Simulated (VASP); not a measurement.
Input:

```
CELL_PARAMETERS angstrom
      1.93632    -3.35380     0.00000
      1.93632     3.35380     0.00000
      0.00000     0.00000     6.89552
ATOMIC_POSITIONS crystal
  Sn 0.00000 0.00000 0.00000
  Se 0.33333 0.66667 0.23132
  Se 0.66667 0.33333 0.76868
```

Computed with PBE GGA, VASP's PBE PAW potentials (set 64) (plane waves; VASP). Settings: 480 eV cut-off, 6×6×4 Γ-centred mesh, Gaussian smearing of 0.050 eV, potentials Sn_d Se.

Energy and stress use the plane-wave basis of the starting cell. Without a dispersion term in the relaxation, distances and binding between the weakly bound layers, chains or molecules are unreliable, and so is what depends on them.

Problem. The ions, cell shape and volume at an external pressure of 15.0 GPa are relaxed. Give the cell that the relaxation ends in.

Solution. 
```
CELL_PARAMETERS angstrom
      1.85415    -3.21149     0.00000
      1.85415     3.21149     0.00000
      0.00000     0.00000     5.35035
ATOMIC_POSITIONS crystal
  Sn 0.00000 0.00000 0.00000
  Se 0.33333 0.66667 0.29582
  Se 0.66667 0.33333 0.70418
```
Space group P-3m1 (164), at a tolerance of 0.03 Å.

Problem. How do energy and volume change from the first to the last step?

Solution. The energy (σ→0) changes by +220.5 meV/atom and the volume by -28.9 %, in 21 ionic steps.

The compound is SnSe2 in the 1T layered structure. This run relaxes it under an external pressure of 15 GPa. Symmetry was kept, so distortions that lower it aren't found. The k-mesh is coarse (spacing up to 0.33 per Å, 2π included), so the numbers may not be converged in it.
